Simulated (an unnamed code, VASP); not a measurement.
# HfTi2B6: VASP beside the unnamed code

Contents of INCAR:

```
SYSTEM = HfTi2B6
ALGO     = Normal         ! electronic algorithm
EDIFF    = 1E-6           ! SCF threshold, eV
EDIFFG   = -0.04          ! ionic threshold
ENCUT    = 600            ! plane-wave cutoff, eV
GGA      = PE             ! functional
IBRION   = 2              ! ionic algorithm
ISIF     = 3              ! what is computed and relaxed
ISMEAR   = 0              ! smearing method
LASPH    = .True.         ! aspherical terms in the spheres
LCHARG   = .False.        ! write CHGCAR
LREAL    = .False.        ! projectors in reciprocal space
LWAVE    = .False.        ! write WAVECAR
NELM     = 100            ! most SCF steps
NSW      = 90             ! ionic steps
PREC     = Accurate       ! precision mode
SIGMA    = 0.1            ! smearing width, eV
```

The input KPOINTS:

```
k-points
0
Gamma
  4 4 4
  0 0 0
```

File POSCAR:

```
HfTi2B6
1.0
    0.0000000000      3.6566798200      3.6566798200
    3.6566798200      0.0000000000      3.6566798200
    3.6566798200      3.6566798200      0.0000000000
Hf Ti B
1 2 6
Direct
    0.5000000000      0.5000000000      0.5000000000
    0.7500000000      0.7500000000      0.7500000000
    0.2500000000      0.2500000000      0.2500000000
    0.0000000000      0.0000000000      0.5000000000
    0.5000000000      0.5000000000      0.0000000000
    0.0000000000      0.5000000000      0.0000000000
    0.5000000000      0.0000000000      0.0000000000
    0.5000000000      0.0000000000      0.5000000000
    0.0000000000      0.5000000000      0.5000000000
```

Input for the unnamed code:

```yaml
crystal:
  lattice:
    - [0.0, 3.65667982, 3.65667982]
    - [3.65667982, 0.0, 3.65667982]
    - [3.65667982, 3.65667982, 0.0]
  atoms:
    - { symbol: Hf, position: [0.5, 0.5, 0.5] }
    - { symbol: Ti, position: [0.75, 0.75, 0.75] }
    - { symbol: Ti, position: [0.25, 0.25, 0.25] }
    - { symbol: B, position: [0.0, 0.0, 0.5] }
    - { symbol: B, position: [0.5, 0.5, 0.0] }
    - { symbol: B, position: [0.0, 0.5, 0.0] }
    - { symbol: B, position: [0.5, 0.0, 0.0] }
    - { symbol: B, position: [0.5, 0.0, 0.5] }
    - { symbol: B, position: [0.0, 0.5, 0.5] }
basis:
  ecutwfc: 420
kpoints:
  mp_grid: { grid: [4, 4, 4] }
hamiltonian:
  xc: pbe
scf:
  occupations: { method: gaussian, width: 0.1 }
  lower_state_search: "off"
output:
  forces: true
  stress: true
  eigenvalues: true
relax:
  adjacent_minimum: "off"
  f_tol: 0.04
  max_steps: 70
  cell: { stress_tol: 0.4 }
```

Change from the starting cell: species swapped into the NaW2O6 type (Fm-3m, No. 225).

Alike in both runs: task relaxation of cell and atoms; functional PBE; k mesh 4 × 4 × 4; occupations gaussian, width 0.1 eV; no spin polarisation.

|  | VASP | unnamed code |
| --- | --- | --- |
| version | VASP 6.6.1 | unnamed code |
| potentials or method | VASP PAW PBE potentials, release 64 (Hf_pv, Ti_sv, B) | scalar-relativistic, plane waves, PAW |
| plane-wave cutoff (eV) | 600 | 420 |
| valence electrons in the cell | 52 | 68 |

|  | VASP | unnamed code | unnamed code less VASP |
| --- | --- | --- | --- |
| gap on the k mesh at the Fermi level, each at its own relaxed structure (eV) | none | none | - |
| relaxed volume (Å³/atom) | 14.91 | 14.94 | +0.037 |
| relaxed cell length with the largest relative difference (Å) | 5.746 | 5.751 | +0.0047 |
| energy change over the relaxation (meV/atom) | -478 | -495 | -16.8 |

A gap of «none» marks a metal or a gap that the smearing closes. The two sets of potentials don't hold the same shells in valence.

Caveats: the k mesh is coarse (spacing up to 0.37 Å⁻¹), so the values aren't converged; the volume moved by over 15 % (VASP). Spin-orbit coupling is left out, which matters for the levels of Hf.

Cost of the runs:

|  | VASP | unnamed code |
| --- | --- | --- |
| wall time | not given | 22 s |
| run on | 1 core | 1 thread |
| processor | Intel Xeon 6975P-C (Granite Rapids) | Intel Xeon Platinum 8488C (Sapphire Rapids) |
| launch command | `mpirun -np 1 vasp_std > vasp.out` | `dft run input.yaml --threads 1 --pin off --max-ram 2048MiB --backend cpu --events-out ev --progress --plain --runs-dir out` |

Each time is that of a single run on a host shared with other jobs, which can slow it. The unnamed code's time covers its whole relaxation, of 8 steps. The unnamed code was a development build.
